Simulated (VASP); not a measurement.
# AlH₂SF: constrained RPA: how the levels kept from screening move one pair's Coulomb integrals

AlH₂SF, molecule in box, 5 atoms in the cell. PBE, constrained RPA for the effective Coulomb interaction; PAW potentials F_GW, Al_GW, S_GW, H_GW (PBE set).

Room added around the molecule (Å): 8; Target states: HOMO and LUMO; Empty bands asked for: 349; Cutoff of the response function (eV): 80.

## Input

INCAR.step1:
```
SYSTEM = AlH2SF
  ENCUT = 490
  PREC = Accurate
  ISMEAR = -1
  SIGMA = 0.02
  LASPH = .True.
  EDIFF = 1E-7
  GGA = PE
  ALGO = Normal
  NELM = 150
  LWAVE = .True.
  LCHARG = .False.
```

INCAR.step2, as INCAR.step1 but for:
```
- NELM = 150
+ NELM = 40
+ NELMIN = 12
+ NBANDS = 358
+ LOPTICS = .True.
```

INCAR.step3:
```
SYSTEM = AlH2SF
  ENCUT = 490
  PREC = Accurate
  ISMEAR = -1
  SIGMA = 0.02
  LASPH = .True.
  GGA = PE
  ALGO = CRPA
  NBANDS = 360
  ENCUTGW = 80
  PRECFOCK = Fast
  LOCALIZED_BASIS = BLOCH
  LWAVE = .False.
  LCHARG = .False.
  NTARGET_STATES = 9 10
```

INCAR.step4, as INCAR.step3 but for:
```
+ NCRPA_BANDS = 9 10
```

INCAR.step5 to INCAR.step6 change the same tag again: NCRPA_BANDS = 8 9 10 11, 7 8 9 10 11 12.

KPOINTS:
```
k-points
0
Gamma
  1 1 1
```

POSCAR:
```
AlH2SF
1.0
   10.9100000000      0.0000000000      0.0000000000
    0.0000000000     10.6900000000      0.0000000000
    0.0000000000      0.0000000000      9.9600000000
F Al S H
1 1 1 2
Direct
    0.3790925700      0.3739943900      0.5985291200
    0.4423006400      0.4887464900      0.5129166600
    0.6302016400      0.5347427500      0.5639909600
    0.3664803000      0.5579232900      0.4014708800
    0.6335197000      0.6260056100      0.4710592300
```

Commands (each step's output is kept before the next begins):
```
cat potpaw_PBE.64/F_GW/POTCAR potpaw_PBE.64/Al_GW/POTCAR potpaw_PBE.64/S_GW/POTCAR potpaw_PBE.64/H_GW/POTCAR > POTCAR
cp INCAR.step1 INCAR
mpirun -np 4 vasp_std > vasp.out
cp INCAR.step2 INCAR
mpirun -np 4 vasp_std > vasp.out
cp INCAR.step3 INCAR
mpirun -np 4 vasp_std > vasp.out
rm WFULL*.tmp
cp INCAR.step4 INCAR
mpirun -np 4 vasp_std > vasp.out
rm WFULL*.tmp
cp INCAR.step5 INCAR
mpirun -np 4 vasp_std > vasp.out
rm WFULL*.tmp
cp INCAR.step6 INCAR
mpirun -np 4 vasp_std > vasp.out
```

## Result

- Smallest screened Coulomb mean in the table (eV): 6.62
- Largest (eV): 6.72

The same integrals with different levels kept from screening:

| Transitions left out of the screening | Number of target states | Screened Coulomb mean (eV) | Screened exchange between states (eV) | Bare exchange between states (eV) |
|---|---|---|---|---|
| nothing | 2 | 6.62 | 0.30 | 0.74 |
| HOMO and LUMO (bands 9 to 10) | 2 | 6.66 | 0.39 | 0.74 |
| HOMO-1 to LUMO+1 (bands 8 to 11) | 2 | 6.69 | 0.40 | 0.74 |
| HOMO-2 to LUMO+2 (bands 7 to 12) | 2 | 6.72 | 0.41 | 0.74 |

Target levels:

| Band | Energy (eV) | Occupation |
|---|---|---|
| 9 | -6.48 | 1.00 |
| 10 | -1.36 | 0.00 |

VASP 6.6.1 took 280 s on 4 cores (Intel Xeon Platinum 8259CL @ 2.50GHz (Skylake/Cascade Lake)), a shared host.
